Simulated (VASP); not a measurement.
# Nb2Se4ICl4 (a cell with a defect) in VASP: notebook

The runs below take Nb2Se4ICl4 (a cell with a defect) through single point, with PBE.

Everything below comes from runs of VASP 6.6.1. Logs are shortened: lines on timing, memory, paths and dates and some standing lists are left out, and cuts for length are marked.

## Step 1: The structure

The cell holds a defect, 11 atoms: a = 6.415 Å, b = 6.669 Å, c = 7.479 Å, α = 68.42°, β = 110.32°, γ = 117.72°.

The cell was built by a generator and needn't be a form met in nature.

## Step 2: Single point, PBE

The input, INCAR:

```
PREC = Accurate
ENCUT = 520
EDIFF = 1E-6
ISMEAR = 0
SIGMA = 0.1
LREAL = F
LASPH = T
NELM = 100
ALGO = Fast
ISIF = 2
LWAVE = F
LCHARG = F
GGA = PE
NBANDS = 54
```

The input, KPOINTS:

```
regular mesh
0
Gamma
  3 3 2
```

The input, POSCAR:

```
Nb2Se4ICl4
1.0
    6.4145590000      0.0556940000      0.0203360000
   -3.1527670000      5.8763840000     -0.0543740000
   -2.6337800000      1.7722240000      6.7723390000
Cl Se Nb I
4 4 2 1
Direct
    0.6009575351      0.3691816712      0.2281207145
    0.4397807286      0.6383804641      0.7971408281
    0.1236130159      0.5285431908      0.1869671930
    0.7944473393      0.4737578458      0.7735506489
    0.9284838212      0.1324044466      0.6598018369
    0.0730562002      0.8633218132      0.3317231446
    0.3058992147      0.0401527105      0.8428830124
    0.7426027374      0.9576274820      0.1512972796
    0.1391568612      0.2297584772      0.9977066998
    0.8448195532      0.7265051992     -0.0004118602
    0.5106794154      0.9299914480      0.4156068056
```

Potentials or basis: VASP PAW PBE potentials, release 64 (Cl, Se, Nb_sv, I).

Launch:

```
> cat potpaw_PBE.64/Cl/POTCAR potpaw_PBE.64/Se/POTCAR potpaw_PBE.64/Nb_sv/POTCAR potpaw_PBE.64/I/POTCAR > POTCAR
> mpirun -np 1 vasp_std > vasp.out
```

OUTCAR:

```text
PREC = Accurate
   ENCUT = 520
   EDIFF = 1E-6
   ISMEAR = 0
   LREAL = F
   LASPH = T
   NELM = 100
   ISIF = 2
   GGA = PE

 ion  position               nearest neighbor table
   1  0.601  0.369  0.228-  10 2.54  11 2.62   9 2.77
   2  0.440  0.638  0.797-  10 2.43   9 2.74  11 2.85
   3  0.124  0.529  0.187-  10 2.45
   4  0.794  0.474  0.774-  10 2.65
   5  0.928  0.132  0.660-   7 2.56   9 2.58  11 2.72
   6  0.073  0.863  0.332-   8 2.31  11 2.51  10 2.65   9 2.77
   7  0.306  0.040  0.843-   5 2.56   9 2.70
   8  0.743  0.958  0.151-   6 2.31  10 2.61   9 2.70  11 2.77
   9  0.139  0.230  0.998-   5 2.58   7 2.70   8 2.70   2 2.74   6 2.77   1 2.77  10 2.99
  10  0.845  0.727  1.000-   2 2.43   3 2.45   1 2.54   8 2.61   4 2.65   6 2.65   9 2.99
  11  0.511  0.930  0.416-   6 2.51   1 2.62   5 2.72   8 2.77   2 2.85

  LATTYP: Found a triclinic cell.
 ALAT       =     6.7697854497
 B/A-ratio  =     1.8409302213
 C/A-ratio  =     1.8325614916
 COS(alpha) =     0.0008138412
 COS(beta)  =     0.5262395456
 COS(gamma) =     0.8144586527

  Lattice vectors:

 A1 = (  -3.2617920000,  -5.9320780000,   0.0340380000)
 A2 = (  -2.7428050000, -10.0362380000,   6.8607510000)
 A3 = ( -10.1953380000,  -1.8836120000,  -6.8130110000)

Analysis of symmetry for initial positions (statically):
=====================================================================
 Subroutine PRICEL returns:
 Original cell was already a primitive cell.

 Routine SETGRP: Setting up the symmetry group for a
 triclinic supercell.

 Subroutine GETGRP returns: Found  1 space group operations
 (whereof  1 operations were pure point group operations)
 out of a pool of  2 trial point group operations.

The static configuration has the point symmetry C_1 .

Analysis of symmetry for dynamics (positions and initial velocities):
=====================================================================
 Subroutine PRICEL returns:
 Original cell was already a primitive cell.

 Routine SETGRP: Setting up the symmetry group for a
 triclinic supercell.

 Subroutine GETGRP returns: Found  1 space group operations
 (whereof  1 operations were pure point group operations)
 out of a pool of  2 trial point group operations.

The dynamic configuration has the point symmetry C_1 .

 Subroutine INISYM returns: Found  1 space group operations
 (whereof  1 operations are pure point group operations),
 and found     1 'primitive' translations

----------------------------------------------------------------------------------------

                                     Primitive cell

  volume of cell :     257.2957

  direct lattice vectors                    reciprocal lattice vectors
     6.414559000  0.055694000  0.020336000     0.155048164  0.083541292  0.038437070
    -3.152767000  5.876384000 -0.054374000    -0.001325862  0.169047236 -0.044752869
    -2.633780000  1.772224000  6.772339000    -0.000476224  0.001106395  0.147184739

  length of vectors
     6.414833009  6.668941835  7.479448544     0.180267826  0.174875799  0.147189668

  position of ions in fractional coordinates (direct lattice)
     0.600957535  0.369181671  0.228120715
     0.439780729  0.638380464  0.797140828
     0.123613016  0.528543191  0.186967193
     0.794447339  0.473757846  0.773550649
     0.928483821  0.132404447  0.659801837
     0.073056200  0.863321813  0.331723145
     0.305899215  0.040152711  0.842883012
     0.742602737  0.957627482  0.151297280
     0.139156861  0.229758477  0.997706700
     0.844819553  0.726505199  0.999588140
     0.510679415  0.929991448  0.415606806

  ion indices of the primitive-cell ions
   primitive index   ion index
                 1           1
                 2           2
                 3           3
                 4           4
                 5           5
                 6           6
                 7           7
                 8           8
                 9           9
                10          10
                11          11

----------------------------------------------------------------------------------------

 KPOINTS: regular mesh

Automatic generation of k-mesh.
 Grid dimensions read from file:
 generate k-points for:    3    3    2

 Generating k-lattice:

  Cartesian coordinates                     Fractional coordinates (reciprocal lattice)
     0.051682721  0.027847097  0.012812357     0.333333333  0.000000000  0.000000000
    -0.000441954  0.056349079 -0.014917623     0.000000000  0.333333333 -0.000000000
    -0.000238112  0.000553197  0.073592370    -0.000000000  0.000000000  0.500000000

  Length of vectors
     0.060089275  0.058291933  0.073594834

  Shift w.r.t. Gamma in fractional coordinates (k-lattice)
     0.000000000  0.000000000  0.000000000

 Subroutine IBZKPT returns following result:
 ===========================================

 Found     10 irreducible k-points:

 Following reciprocal coordinates:
            Coordinates               Weight
  0.000000  0.000000  0.000000      1.000000
  0.333333  0.000000 -0.000000      2.000000
 -0.000000  0.333333  0.000000      2.000000
  0.333333  0.333333  0.000000      2.000000
 -0.333333  0.333333  0.000000      2.000000
 -0.000000  0.000000  0.500000      1.000000
  0.333333  0.000000  0.500000      2.000000
 -0.000000  0.333333  0.500000      2.000000
  0.333333  0.333333  0.500000      2.000000
 -0.333333  0.333333  0.500000      2.000000
   k-points           NKPTS =     10   k-points in BZ     NKDIM =     10   number of bands    NBANDS=     54
   number of dos      NEDOS =    301   number of ions     NIONS =     11
   total plane-waves  NPLWV = 134400
   dimension x,y,z NGX =    48 NGY =   50 NGZ =   56
   dimension x,y,z NGXF=    96 NGYF=  100 NGZF=  112
   ions per type =               4   4   2   1
   NGX,Y,Z   is equivalent  to a cutoff of  12.44, 12.46, 12.45 a.u.
   NGXF,Y,Z  is equivalent  to a cutoff of  24.88, 24.93, 24.89 a.u.
 SYSTEM =  unknown system
   PREC   = accura    normal or accurate (medium, high low for compatibility)
   ISTART =      0    job   : 0-new  1-cont  2-samecut
   ICHARG =      2    charge: 1-file 2-atom 10-const
   ISPIN  =      1    spin polarized calculation?
   LNONCOLLINEAR =      F non collinear calculations
   LSORBIT =      F    spin-orbit coupling
   LASPH  =      T    aspherical Exc in radial PAW
   ENCUT  =  520.0 eV  38.22 Ry    6.18 a.u.  11.93 12.40 13.91*2*pi/ulx,y,z
   NELM   =    100;   NELMIN=  2; NELMDL= -5     # of ELM steps
   EDIFF  = 0.1E-05   stopping-criterion for ELM
   LREAL  =      F    real-space projection
   EDIFFG = 0.1E-04   stopping-criterion for IOM
   NSW    =      0    number of steps for IOM
   IBRION =     -1    ionic relax: 0-MD 1-quasi-New 2-CG
   NFREE  =      0    steps in history (QN), initial steepest desc. (CG)
   ISIF   =      2    stress and relaxation
   ISYM   =      2    0-nonsym 1-usesym 2-fastsym
   POTIM  = 0.5000    time-step for ionic-motion
   TEBEG  =    0.0;   TEEND  =   0.0 temperature during run
   PSTRESS=    0.0 pullay stress
   NELECT =      85.0000    total number of electrons
   NUPDOWN=      -1.0000    fix difference up-down
   EMIN   =  10.00;   EMAX   =-10.00  energy-range for DOS
   EFERMI =   0.00;   METHOD = LEGACY
   ISMEAR =     0;   SIGMA  =   0.10  broadening in eV -4-tet -1-fermi 0-gaus
   EFERMI_NEDOS =   21; number of points for ismear=-14 and -15
   IALGO  =     68    algorithm
   IMIX   =      4    mixing-type and parameters
     AMIX     =   0.40;   BMIX     =  1.00
     AMIX_MAG =   1.60;   BMIX_MAG =  1.00
  volume/ion in A,a.u.               =      23.39       157.85
  Fermi-wavevector in a.u.,A,eV,Ry     =   1.131715  2.138631 17.426045  1.280778
  Thomas-Fermi vector in A             =   2.268414
   LORBIT       =      0    0 simple, 1 ext, 2 COOP (PROOUT), +10 PAW based schemes
   GGA     = PE    functional components
   LHFCALC =     F    Hartree Fock is set to
   AEXX    =    0.0000 exact exchange contribution
   IVDW    =     0    specifies the selected vdW correction
   LEPSILON=     F    determine dielectric tensor
   LRPA    =     F    only Hartree local field effects (RPA)
 non-spin polarized calculation
 RMM-DIIS sequential band-by-band and
 Gauss-broadening in eV      SIGMA  =   0.10
  energy-cutoff  :      520.00
  volume of cell :      257.30
 maximum number of plane-waves:      6942
   NGX = 23   NGY = 25   NGZ = 27

 number of electron      85.0000000 magnetization

 Free energy of the ion-electron system (eV)
  ---------------------------------------------------
  ext. energy  EPLUGINS =         0.00000000
  ---------------------------------------------------
  free energy    TOTEN  =       -47.32280918 eV

  energy without entropy =      -47.28790664  energy(sigma->0) =      -47.30535791

 E-fermi :   4.9203     XC(G=0):  -9.5556

 val. band max:        4.9117577098   @ k =  -0.3333   0.3333   0.0000
 cond. band min:       4.9226940222   @ k =  -0.0000   0.3333   0.0000
 fundamental gap:      0.0109363124
 Fermi energy:         4.9202883396

 k-point     1 :       0.0000    0.0000    0.0000
  band No.  band energies     occupation
      1     -50.9688      2.00000
      2     -50.8107      2.00000
      3     -27.0998      2.00000
      4     -27.0278      2.00000
      5     -27.0030      2.00000
      6     -26.9777      2.00000
[... 46 lines left out ...]
     53       8.2230      0.00000
     54       8.5180      0.00000

 k-point     2 :       0.3333    0.0000   -0.0000
  band No.  band energies     occupation
      1     -50.9688      2.00000
      2     -50.8108      2.00000
      3     -27.1002      2.00000
      4     -27.0195      2.00000
      5     -27.0058      2.00000
      6     -26.9769      2.00000
[... 448 lines left out ...]
 k-point    10 :      -0.3333    0.3333    0.5000
  band No.  band energies     occupation
      1     -50.9688      2.00000
      2     -50.8108      2.00000
      3     -27.1003      2.00000
      4     -27.0286      2.00000
      5     -27.0011      2.00000
      6     -26.9772      2.00000
[... 46 lines left out ...]
     53       8.1224      0.00000
     54       9.1333      0.00000

------------------------ aborting loop because EDIFF is reached ----------------------------------------

  FORCE on cell =-STRESS in cart. coord.  units (eV):
  Direction    XX          YY          ZZ          XY          YZ          ZX
  --------------------------------------------------------------------------------------
  -------------------------------------------------------------------------------------
  Total       11.5239794      7.3140919      8.7182182     -0.1183976      0.3624346      5.2421682
  in kB       71.7596828     45.5447636     54.2882409     -0.7372602      2.2568757     32.6429190
  external PRESSURE =      57.1975624 kB  Pullay stress =       0.0000000 kB

 VOLUME and BASIS-vectors are now :
 -----------------------------------------------------------------------------
  energy-cutoff  :      520.00
  volume of cell :      257.30
      direct lattice vectors                 reciprocal lattice vectors
     6.414559000  0.055694000  0.020336000     0.155048164  0.083541292  0.038437070
    -3.152767000  5.876384000 -0.054374000    -0.001325862  0.169047236 -0.044752869
    -2.633780000  1.772224000  6.772339000    -0.000476224  0.001106395  0.147184739

 POSITION                                       TOTAL-FORCE (eV/Angst)
 -----------------------------------------------------------------------------------
      2.09011      2.60720      1.53706        -1.031626      1.881084     -1.906505
     -1.29116      5.18857      5.37274        -1.164889     -0.795850      0.995952
     -1.36588      3.44415      1.23998         1.218339     -1.140703     -0.091194
      1.56502      4.19913      5.22914         0.838540      0.264702      0.417012
      3.80060      1.99909      4.48008         1.677206     -0.202622      1.864249
     -3.12692      5.66517      2.20108        -0.520760      0.369495     -0.112848
     -0.38435      1.74677      5.71233        -2.180151      0.137395      0.605459
      1.34581      5.93688      0.98767        -0.844758      0.506163     -3.003338
     -2.45949      3.12606      6.74715        -0.585007      0.605361      0.649401
      0.49595      6.08777      6.74723         1.697898      0.472840     -0.974058
     -0.75088      6.22998      2.77445         0.895208     -2.097865      1.555870
 -----------------------------------------------------------------------------------
    total drift:                                0.001108     -0.005793      0.000081

  FREE ENERGIE OF THE ION-ELECTRON SYSTEM (eV)
  ---------------------------------------------------
  free  energy   TOTEN  =       -47.3228091763 eV

  energy  without entropy=      -47.2879066354  energy(sigma->0) =      -47.30535791
```

Wall time 3.7 min (1 thread of Intel Xeon 6975P-C (Granite Rapids), shared host); peak memory 0.43 GiB.

What came out:

```yaml
Free_energy: -47.3228 eV
Pressure: 5.7 GPa
Largest_force: 3.161 eV/Å
Band_gap_on_the_k_mesh: none (metal or under the smearing width)
```

Forces on the atoms (eV/Å):
```
Cl  -1.032  1.881 -1.907
Cl  -1.165 -0.796  0.996
Cl   1.218 -1.141 -0.091
Cl   0.839  0.265  0.417
Se   1.677 -0.203  1.864
Se  -0.521  0.369 -0.113
Se  -2.180  0.137  0.605
Se  -0.845  0.506 -3.003
Nb  -0.585  0.605  0.649
Nb   1.698  0.473 -0.974
I    0.895 -2.098  1.556
```

Stress tensor (GPa, compression positive):
```
 7.18 -0.07  3.26
-0.07  4.55  0.23
 3.26  0.23  5.43
```

Caveat: the k mesh is coarse (spacing up to 0.46 Å⁻¹), so the values aren't converged; an odd number of electrons without spin polarisation forces a metal; a magnetic or distorted state may lie lower.

## Step 3: Single point, PBE

The input, INCAR:

```
SYSTEM = Nb2Se4ICl4
PREC     = Accurate       ! precision mode
ENCUT    = 520            ! plane-wave cutoff, eV
EDIFF    = 1E-6           ! SCF threshold, eV
ISMEAR   = 0              ! smearing method
SIGMA    = 0.1            ! smearing width, eV
LREAL    = .False.        ! projectors in reciprocal space
LASPH    = .True.         ! aspherical terms in the spheres
NELM     = 100            ! most SCF steps
ALGO     = Fast           ! electronic algorithm
ISIF     = 2              ! what is computed and relaxed
LWAVE    = .False.        ! write WAVECAR
LCHARG   = .False.        ! write CHGCAR
GGA      = PE             ! functional
NBANDS   = 54             ! bands
```

The input, KPOINTS:

```
Automatic mesh
0
Gamma
  3 3 2
  0 0 0
```

The input, POSCAR:

```
Nb2Se4ICl4
1.0
    6.4145590000      0.0556940000      0.0203360000
   -3.1527670000      5.8763840000     -0.0543740000
   -2.6337800000      1.7722240000      6.7723390000
Cl Se Nb I
4 4 2 1
Direct
    0.5883257437      0.3922647692      0.2149081451
    0.4313261446      0.6228244695      0.8267385920
    0.1370745319      0.5313515840      0.1779525749
    0.8044291473      0.4735542345      0.7690312264
    0.9370803615      0.1341924237      0.6508686456
    0.0837037734      0.8672280075      0.3382746280
    0.2963932019      0.0355000419      0.8422128348
    0.7372910063      0.9647245975      0.1436269486
    0.1319082450      0.2304645840      1.0053786137
    0.8458813929      0.7191792600     -0.0085920375
    0.5116398692      0.9215631498      0.4233763795
```

Potentials or basis: VASP PAW PBE potentials, release 64 (Cl, Se, Nb_sv, I).

Launch:

```
> cat potpaw_PBE.64/Cl/POTCAR potpaw_PBE.64/Se/POTCAR potpaw_PBE.64/Nb_sv/POTCAR potpaw_PBE.64/I/POTCAR > POTCAR
> mpirun -np 1 vasp_std > vasp.out
```

Run time: 3.5 min. Hardware: 1 thread of Intel Xeon 6975P-C (Granite Rapids), shared host; peak memory 0.43 GiB.

Results (log left out):

```
Free energy            : -48.3222 eV
Pressure               : 4.5 GPa
Largest force          : 2.520 eV/Å
Band gap on the k mesh : none (metal or under the smearing width)
```

Forces on the atoms (eV/Å):
```
Cl  -0.341  0.329 -0.309
Cl  -1.036 -0.376 -0.724
Cl   0.656 -1.121  0.127
Cl   0.446  0.272  0.403
Se   1.281 -0.044  2.170
Se  -1.343  0.141 -1.134
Se  -1.947  0.211  0.764
Se   0.124 -0.048 -2.452
Nb  -0.130  0.351 -0.060
Nb   1.239  1.652 -0.028
I    1.050 -1.369  1.242
```

Stress tensor (GPa, compression positive):
```
 5.85  0.49  3.92
 0.49  2.74 -0.65
 3.92 -0.65  5.05
```

Levels at points of the mesh, in eV from the Fermi level:
| k point | band 38 | band 39 | band 40 | band 41 | band 42 | band 43 | band 44 | band 45 | band 46 | band 47 |
| --- | --- | --- | --- | --- | --- | --- | --- | --- | --- | --- |
| (0.00, 0.00, 0.00) | -1.64 | -1.13 | -0.93 | -0.41 | -0.20 | -0.03 | 0.95 | 1.00 | 1.67 | 1.79 |
| (0.00, 0.00, 0.50) | -1.76 | -1.37 | -1.02 | -0.43 | -0.36 | 0.02 | 0.91 | 1.41 | 1.58 | 1.90 |

Caveat: the k mesh is coarse (spacing up to 0.46 Å⁻¹), so the values aren't converged; an odd number of electrons without spin polarisation forces a metal; a magnetic or distorted state may lie lower. The run has no spin-orbit coupling, so splittings on I are missing.

## Step 4: Single point, PBE

The input, INCAR:

```
  PREC = Accurate
  ENCUT = 520
  EDIFF = 1E-6
  ISMEAR = 0
  SIGMA = 0.1
  LREAL = F
  LASPH = T
  NELM = 100
  ALGO = Fast
  ISIF = 2
  LWAVE = F
  LCHARG = F
  GGA = PE
  NBANDS = 54
```

The input, KPOINTS:

```
Automatic mesh
0
Gamma
  3 3 2
```

The input, POSCAR:

```
Nb2Se4ICl4
1.0
    6.4145590000      0.0556940000      0.0203360000
   -3.1527670000      5.8763840000     -0.0543740000
   -2.6337800000      1.7722240000      6.7723390000
Cl Se Nb I
4 4 2 1
Direct
    0.5863573364      0.4254427861      0.2018690829
    0.4115002520      0.6099206375      0.8439508943
    0.1398503443      0.5160703458      0.1688283490
    0.8132366266      0.4739024495      0.7713154926
    0.9509441270      0.1385104881      0.6470532514
    0.0849766481      0.8647806210      0.3383710556
    0.2809324899      0.0274296539      0.8452975282
    0.7323421617      0.9734744054      0.1325236063
    0.1256950433      0.2336383554      1.0111091187
    0.8511938387      0.7208543056     -0.0175142068
    0.5161294159      0.9155319878      0.4337308172
```

Launch:

```
> cat potpaw_PBE.64/Cl/POTCAR potpaw_PBE.64/Se/POTCAR potpaw_PBE.64/Nb_sv/POTCAR potpaw_PBE.64/I/POTCAR > POTCAR
> mpirun -np 1 vasp_std > vasp.out
```

It took 3.4 min on 1 thread of Intel Xeon 6975P-C (Granite Rapids), shared host; peak memory 0.43 GiB.

Results (log left out):

```
Free energy            : -48.5902 eV
Pressure               : 5.1 GPa
Largest force          : 2.378 eV/Å
Band gap on the k mesh : none (metal or under the smearing width)
```

Forces on the atoms (eV/Å):
```
Cl   0.307 -1.293  1.719
Cl  -0.377  0.324 -2.326
Cl  -0.250 -0.141  0.758
Cl   0.100  0.110  0.054
Se   0.583  0.149  2.029
Se  -1.263  0.138 -1.548
Se  -1.023  0.220  0.945
Se   0.425 -0.414 -1.836
Nb   0.396 -0.175 -0.541
Nb   0.519  1.954  0.064
I    0.584 -0.873  0.682
```

Stress tensor (GPa, compression positive):
```
 5.87  1.11  3.82
 1.11  2.65 -0.80
 3.82 -0.80  6.67
```

Levels at points of the mesh, in eV from the Fermi level:
```tsv
k point	band 41	band 42	band 43	band 44	band 45	band 46
(0.00, 0.00, 0.00)	-0.46	-0.36	-0.04	0.81	1.02	1.52
(0.00, 0.00, 0.50)	-0.55	-0.41	-0.05	0.86	1.30	1.54
```

Caveat: the k mesh is coarse (spacing up to 0.46 Å⁻¹), so the values aren't converged; an odd number of electrons without spin polarisation forces a metal; a magnetic or distorted state may lie lower. The run has no spin-orbit coupling, so splittings on I are missing.
